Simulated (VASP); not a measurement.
The input files of a VASP run:

### INCAR
```
SYSTEM = HgTe
PREC = Accurate
ENCUT = 400
EDIFF = 1E-6
NELM = 100
ALGO = Normal
LREAL = .FALSE.
LASPH = .TRUE.
ISMEAR = 0
SIGMA = 0.05
GGA = PE
LMAXMIX = 6
LWAVE = .FALSE.
LCHARG = .FALSE.
ISIF = 2
IBRION = 2
NSW = 40
EDIFFG = -0.01
```

KPOINTS:
```
Automatic mesh
0
Gamma
6 6 6
0 0 0
```

POSCAR:
```
HgTe
1
    0.0000000000     3.2300000000     3.2300000000
    3.2300000000     0.0000000000     3.2300000000
    3.2300000000     3.2300000000     0.0000000000
Hg Te
1 1
Selective dynamics
Direct
 -0.0108359133   0.0108359133   0.0263157895 F F F
  0.2500000000   0.2500000000   0.2500000000 F F F
```

POTCAR, in this order: Hg Te (PBE.64 set). Program: vasp_std.

What VASP printed:

standard output:
```
 POSCAR found type information on POSCAR HgTe
 POSCAR found :  2 types and       2 ions
 Reading from existing POTCAR
 Reading from existing POTCAR
 LDA part: xc-table for (Slater+PW92), standard interpolation
 POSCAR, INCAR and KPOINTS ok, starting setup
 WAVECAR not read
 entering main loop
       N       E                     dE             d eps       ncg     rms          rms(c)
DAV:   1     0.920708920740E+02    0.92071E+02   -0.70634E+03  2960   0.966E+02
DAV:   2    -0.234145941581E+00   -0.92305E+02   -0.88373E+02  3242   0.245E+02
DAV:   3    -0.372094011149E+01   -0.34868E+01   -0.34725E+01  3512   0.495E+01
DAV:   4    -0.375616152144E+01   -0.35221E-01   -0.35217E-01  4094   0.451E+00
DAV:   5    -0.375626576763E+01   -0.10425E-03   -0.10425E-03  3542   0.223E-01    0.809E+00
DAV:   6    -0.354373175562E+01    0.21253E+00   -0.51590E-01  3412   0.106E+01    0.634E+00
DAV:   7    -0.353593658594E+01    0.77952E-02   -0.12136E-01  3360   0.276E+00    0.228E+00
DAV:   8    -0.353501969951E+01    0.91689E-03   -0.13055E-02  3027   0.155E+00    0.628E-01
DAV:   9    -0.353505469128E+01   -0.34992E-04   -0.91853E-04  3472   0.387E-01    0.157E-01
DAV:  10    -0.353508506128E+01   -0.30370E-04   -0.10440E-04  3191   0.101E-01    0.570E-02
DAV:  11    -0.353510256163E+01   -0.17500E-04   -0.49831E-05  3127   0.648E-02    0.449E-02
DAV:  12    -0.353509999850E+01    0.25631E-05   -0.61760E-06  3472   0.267E-02    0.226E-02
DAV:  13    -0.353509977133E+01    0.22717E-06   -0.79795E-07  2177   0.549E-03
   1 F= -.35350998E+01 E0= -.35349753E+01  d E =-.353510E+01
 curvature:   0.00 expect dE= 0.000E+00 dE for cont linesearch  0.000E+00
 trial: gam= 0.00000 g(F)=  0.000E+00 g(S)=  0.000E+00 ort = 0.000E+00 (trialstep = 0.100E+01)
 search vector abs. value=  0.100E-09
 reached required accuracy - stopping structural energy minimisation
```

File OUTCAR:
```
------------------------ aborting loop because EDIFF is reached ----------------------------------------
  FORCE on cell =-STRESS in cart. coord.  units (eV):
  Direction    XX          YY          ZZ          XY          YZ          ZX
  --------------------------------------------------------------------------------------
  Total        1.6801996      1.7828153      1.8051106      0.1196737      0.7976318      0.3465310
  in kB       39.9423763     42.3817970     42.9118114      2.8449316     18.9616219      8.2378731
  external PRESSURE =      41.7453282 kB  Pullay stress =       0.0000000 kB
  volume of cell :       67.40
      direct lattice vectors                 reciprocal lattice vectors
     0.000000000  3.230000000  3.230000000    -0.154798762  0.154798762  0.154798762
     3.230000000  0.000000000  3.230000000     0.154798762 -0.154798762  0.154798762
     3.230000000  3.230000000  0.000000000     0.154798762  0.154798762 -0.154798762
 POSITION                                       TOTAL-FORCE (eV/Angst)
 -----------------------------------------------------------------------------------
      0.12000      3.28000      3.23000        -0.491390     -0.220108     -0.097462
      1.61500      1.61500      1.61500         0.491390      0.220108      0.097462
 -----------------------------------------------------------------------------------
    total drift:                                0.000029      0.000026      0.000008
  FREE ENERGIE OF THE ION-ELECTRON SYSTEM (eV)
  ---------------------------------------------------
  free  energy   TOTEN  =        -3.5350997713 eV

  energy  without entropy=       -3.5348509163  energy(sigma->0) =       -3.53497534

 reached required accuracy - stopping structural energy minimisation
```
(Selected blocks of OUTCAR.)

Problem. The run ends quietly. Is anything wrong with it?

Solution. The cause: selective dynamics freezes every atom. The run ends without an error. Against the sound run, the energy per atom (σ→0) rises by 0.017 eV/atom; the pressure rises by 0.29 GPa; the largest force increases by 0.542 eV/Å; the band gap rises by 0.02 eV. To mend it, correct POSCAR.
File POSCAR:
```
HgTe
1
    0.0000000000     3.2300000000     3.2300000000
    3.2300000000     0.0000000000     3.2300000000
    3.2300000000     3.2300000000     0.0000000000
Hg Te
1 1
Direct
 -0.0108359133   0.0108359133   0.0263157895
  0.2500000000   0.2500000000   0.2500000000
```
The mended run (PBE GGA, plane waves, VASP's PBE PAW potentials (set 64)) converges, and its OSZICAR ends with
```
   6 F= -.35697775E+01 E0= -.35695990E+01  d E =-.202241E-04
```

The compound is HgTe in the zinc blende structure. The cell was not relaxed at this level, atoms are displaced from their ideal sites.
